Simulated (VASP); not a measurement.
A convergence study with VASP on F$_{2}$ (space group C2/c): one setting is varied, all else stays as given below, so the limit is that of these other settings.

```
F
1.0
    2.55632    -1.58403     0.00000
    2.55632     1.58403     0.00000
   -0.56211     0.00000     6.59771
F
4
Direct
  0.59583   0.91533   0.59796
  0.40417   0.08467   0.40204
  0.08467   0.40417   0.90204
  0.91533   0.59583   0.09796
```

Calculation: PBE GGA, VASP's PBE PAW potentials (set 64) (plane waves; VASP). The tightest run used: 700 eV cut-off, 13×13×6 Monkhorst-Pack mesh, Gaussian smearing of 0.050 eV, potentials F.

Task: The settings run are 1×1×1 mesh; 2×2×1 mesh; 3×3×1 mesh; 4×4×2 mesh; 5×5×2 mesh; 6×6×3 mesh; 7×7×3 mesh; 8×8×4 mesh; 9×9×4 mesh; 10×10×4 mesh; 11×11×5 mesh; 12×12×5 mesh; 13×13×6 mesh. From which on does the stress (every component) stay within 0.1 GPa of the tightest run?

Result: From 4×4×2 mesh on: it is off by 0.00 there and by no more than 0.1 in any finer run, while 3×3×1 mesh is off by 0.25.
```json
[
 {"setting": "1×1×1 mesh", "E (eV/atom)": "-0.5201", "pressure (GPa)": "28.05", "largest force (eV/Å)": "1.999", "irreducible k-points": "1", "difference judged (GPa)": "44.80"},
 {"setting": "2×2×1 mesh", "E (eV/atom)": "-1.8300", "pressure (GPa)": "2.44", "largest force (eV/Å)": "0.598", "irreducible k-points": "2", "difference judged (GPa)": "1.72"},
 {"setting": "3×3×1 mesh", "E (eV/atom)": "-1.8100", "pressure (GPa)": "3.06", "largest force (eV/Å)": "0.551", "irreducible k-points": "4", "difference judged (GPa)": "0.25"},
 {"setting": "4×4×2 mesh", "E (eV/atom)": "-1.8028", "pressure (GPa)": "3.20", "largest force (eV/Å)": "0.475", "irreducible k-points": "10", "difference judged (GPa)": "0.00"},
 {"setting": "5×5×2 mesh", "E (eV/atom)": "-1.8028", "pressure (GPa)": "3.21", "largest force (eV/Å)": "0.474", "irreducible k-points": "15", "difference judged (GPa)": "0.00"},
 {"setting": "6×6×3 mesh", "E (eV/atom)": "-1.8028", "pressure (GPa)": "3.21", "largest force (eV/Å)": "0.474", "irreducible k-points": "33", "difference judged (GPa)": "0.00"},
 {"setting": "7×7×3 mesh", "E (eV/atom)": "-1.8028", "pressure (GPa)": "3.21", "largest force (eV/Å)": "0.474", "irreducible k-points": "44", "difference judged (GPa)": "0.00"},
 {"setting": "8×8×4 mesh", "E (eV/atom)": "-1.8028", "pressure (GPa)": "3.21", "largest force (eV/Å)": "0.474", "irreducible k-points": "72", "difference judged (GPa)": "0.00"},
 {"setting": "9×9×4 mesh", "E (eV/atom)": "-1.8028", "pressure (GPa)": "3.21", "largest force (eV/Å)": "0.474", "irreducible k-points": "90", "difference judged (GPa)": "0.00"},
 {"setting": "10×10×4 mesh", "E (eV/atom)": "-1.8028", "pressure (GPa)": "3.21", "largest force (eV/Å)": "0.474", "irreducible k-points": "110", "difference judged (GPa)": "0.00"},
 {"setting": "11×11×5 mesh", "E (eV/atom)": "-1.8028", "pressure (GPa)": "3.21", "largest force (eV/Å)": "0.474", "irreducible k-points": "168", "difference judged (GPa)": "0.00"},
 {"setting": "12×12×5 mesh", "E (eV/atom)": "-1.8028", "pressure (GPa)": "3.21", "largest force (eV/Å)": "0.474", "irreducible k-points": "198", "difference judged (GPa)": "0.00"},
 {"setting": "13×13×6 mesh", "E (eV/atom)": "-1.8028", "pressure (GPa)": "3.21", "largest force (eV/Å)": "0.474", "irreducible k-points": "273", "difference judged (GPa)": "0.00"}
]
```

Left out are rungs that failed or repeat a setting and relaxations that didn't move; long series are thinned to 24 rows.

The structure comes from a computed database's F2 entry (C2/c); how it stands against other phases isn't given here. The cell was not relaxed at this level, forces remain on its atoms.
